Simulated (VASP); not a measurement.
Calculation: PBE GGA, VASP's PBE PAW potentials (set 64) (plane waves; VASP).

VASP ran on this input.

### INCAR
```
SYSTEM  =  Sn
PREC  =  Accurate; ENCUT  =  400; LREAL  =  F
LASPH  =  T
EDIFF  =  1E-6; NELM  =  100; ALGO  =  Normal
LMAXMIX  =  4
ISMEAR  =  0; SIGMA  =  0.05
GGA  =  PE
ISIF  =  2
LWAVE  =  F; LCHARG  =  F
```

**KPOINTS**
```
Automatic mesh
0
Gamma
11 11 11
0 0 0
```

**POSCAR**
```
Sn
1
    0.0000000000     3.3093900000     3.3093900000
    3.3093900000     0.0000000000     3.3093900000
    3.3093900000     3.3093900000     0.0000000000
Sn
2
Direct
  0.0000000000   0.0000000000   0.0000000000
  0.2500000000   0.2500000000   0.2500000000
```

POTCAR, in this order: Sn_d (PBE.64 set). Program: vasp_std.

Gaps are read on the run's mesh, which can miss a band edge. Unless said otherwise, spin-orbit coupling is left out, though it shifts the bands of the heavy elements here.

Question: What does the run give for the energy per atom (σ→0), band gap (on the k-mesh)?

Answer: 
```json
{
 "energy per atom (σ→0)": "-3.845 eV/atom",
 "band gap (on the k-mesh)": "none (metal, semimetal or under 0.01 eV)"
}
```

### OSZICAR
```
...
DAV:   6    -0.770351831688E+01    0.33223E-01   -0.26544E-02  2448   0.233E+00    0.174E+00
DAV:   7    -0.768754007046E+01    0.15978E-01   -0.45002E-02  2162   0.245E+00    0.165E-01
DAV:   8    -0.768919938941E+01   -0.16593E-02   -0.51574E-03  2150   0.935E-01    0.576E-02
DAV:   9    -0.768963644926E+01   -0.43706E-03   -0.65938E-04  2442   0.166E-01    0.163E-02
DAV:  10    -0.768964719044E+01   -0.10741E-04   -0.31605E-05  2346   0.541E-02    0.578E-03
DAV:  11    -0.768965180676E+01   -0.46163E-05   -0.84249E-06  1654   0.177E-02    0.179E-03
DAV:  12    -0.768965197421E+01   -0.16746E-06   -0.21566E-07  1298   0.609E-03
   1 F= -.76896520E+01 E0= -.76893639E+01  d E =-.576056E-03
```

The compound is Sn in the diamond structure, grey tin, stable below 13 °C. The cell was not relaxed at this level. The run is one of a series of settings (KPOINTS 11×11×11 Γ-centred mesh against the base run), some of them coarse on purpose.
